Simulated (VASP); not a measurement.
**K2TiBrCl5 (a cell with a defect): single point with r2SCAN**

Crystal: K2TiBrCl5 (a cell with a defect).

```
CELL_PARAMETERS angstrom
0.02122 4.95820 5.10504
4.86080 0.03972 5.08654
4.89237 4.97127 0.00814
ATOMIC_POSITIONS crystal
Cl 0.76120 0.23959 0.24490
Cl 0.23830 0.75685 0.23485
Cl 0.25041 0.75688 0.76302
Cl 0.76364 0.23749 0.75791
Cl 0.24032 0.24502 0.75845
Br 0.75051 0.76211 0.23459
K 0.26040 0.24329 0.26945
K 0.75088 0.75082 0.75687
Ti 0.00209 0.99970 0.00063
```

The cell was built by a generator and needn't be a form met in nature.

```json
{
  "Program": "VASP 6.6.1",
  "Task": "single point",
  "Functional": "r2SCAN",
  "Potentials or basis": "VASP PAW PBE potentials, release 64 (Cl, Br, K_sv, Ti_sv)",
  "Cutoff": "520 eV",
  "k mesh": "3 × 3 × 3, shifted",
  "Occupations": "fermi-dirac, width 0.1 eV",
  "Spin": "no spin polarisation",
  "Dipole correction": "no",
  "Charge": "1",
  "Further INCAR settings": "ALGO = Normal; EDIFF = 1e-06; NBANDS = 46; NELECT = 71.0"
}
```

```
Largest force          : 1.002 eV/Å
Band gap on the k mesh : none (metal or under the smearing width)
```

Forces in eV/Å, atoms in the order of the input:
```
Cl  -0.308 -0.052 -0.005
Cl   0.088 -0.083 -0.017
Cl   0.090 -0.090 -0.030
Cl   0.051  0.372  0.048
Cl   0.039 -0.006 -0.760
Br   0.015  0.141 -0.233
K    0.013 -0.122 -0.007
K   -0.068 -0.057  0.011
Ti   0.081 -0.103  0.993
```

Levels at points of the mesh, in eV from the Fermi level:
```tsv
k point	band 34	band 35	band 36	band 37	band 38	band 39
(0.50, 0.00, 0.50)	-0.40	-0.34	0.08	2.40	2.70	2.81
```

It took 10 min on 1 thread of Intel(R) Xeon(R) Platinum 8488C (Sapphire Rapids), on a shared host, peak memory 0.51 GiB.

Caveat: the k mesh is coarse (spacing up to 0.37 Å⁻¹), so the values aren't converged; the cell carries a net charge on a neutralising background, which shifts energy and pressure; the cell is charged against a uniform background, so pressure and absolute levels hang on convention; the PAW data sets were made with another functional, which shifts forces and pressure a little; an odd number of electrons without spin polarisation forces a metal; a magnetic or distorted state may lie lower; semilocal functionals often make such compounds metallic where correlation or magnetic order opens a gap, which also shifts bond lengths.
